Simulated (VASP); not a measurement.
**PbBrF: single point with PBE**

The system is PbBrF, a slab with vacuum.

```
Pb Br F
1.0
    -7.61198    0.00000    0.00000
     0.07590    4.11750    0.00000
     0.00000    0.00000  -17.11952
Pb Br F
4 4 4
Direct
  0.79964 0.00568 0.93769
  0.78661 0.06968 0.70061
  0.21451 0.54220 0.82100
  0.16398 0.52241 0.58037
  0.36147 0.05641 0.92628
  0.35896 0.05760 0.70825
  0.67736 0.55450 0.81875
  0.63677 0.49270 0.57688
  0.92570 0.50552 0.95721
  0.03358 0.52366 0.69032
  0.98255 0.09160 0.83301
  0.04511 0.02781 0.57246
```

The cell was built by a generator and needn't be a form met in nature.

| Property | Result |
| --- | --- |
| Program | VASP 6.6.1 |
| Task | single point |
| Functional | PBE |
| Potentials or basis | VASP PAW PBE potentials, release 64 (Pb_d, Br, F) |
| Cutoff | 520 eV |
| k mesh | 2 × 4 × 1 |
| Occupations | fermi-dirac, width 0.05 eV |
| Spin | no spin polarisation |
| Dipole correction | no |
| Further INCAR settings | ALGO = Fast; EDIFF = 1e-07; NBANDS = 68 |

```json
{
 "Largest force": "1.906 eV/Å",
 "Band gap on the k mesh": "2.68 eV, direct"
}
```

Forces in eV/Å, atoms in the order of the input:
```
Pb   0.340  0.102 -0.492
Pb   0.226 -0.113  0.862
Pb   0.154  0.011 -0.447
Pb  -1.600  0.271  1.000
Br  -0.096 -0.003 -0.658
Br  -0.211 -0.117  0.343
Br   0.690 -0.178  0.458
Br  -0.328  0.237 -0.103
F   -0.721  0.375 -0.457
F    0.938  0.076 -0.919
F   -0.276 -0.428  0.282
F    0.884 -0.233  0.132
```

Levels at points of the mesh, in eV from the valence-band top:
| k point | band 54 | band 55 | band 56 | band 57 | band 58 | band 59 |
| --- | --- | --- | --- | --- | --- | --- |
| (0.00, 0.00, 0.00) | -0.32 | -0.16 | -0.06 | 3.35 | 3.54 | 3.86 |
| (0.50, 0.00, 0.00) | -0.33 | -0.09 | 0.00 | 2.68 | 3.23 | 3.58 |
| (0.00, 0.50, 0.00) | -0.51 | -0.38 | -0.14 | 3.72 | 3.85 | 4.02 |
| (0.50, 0.50, 0.00) | -0.51 | -0.37 | -0.14 | 3.31 | 3.49 | 3.85 |

Run time: 4.1 min on 1 thread of Intel(R) Xeon(R) 6975P-C (Granite Rapids), on a shared host, peak memory 0.63 GiB.

Caveat: spin-orbit coupling is left out, which as a rule narrows the gap of such compounds by several tenths of an eV.
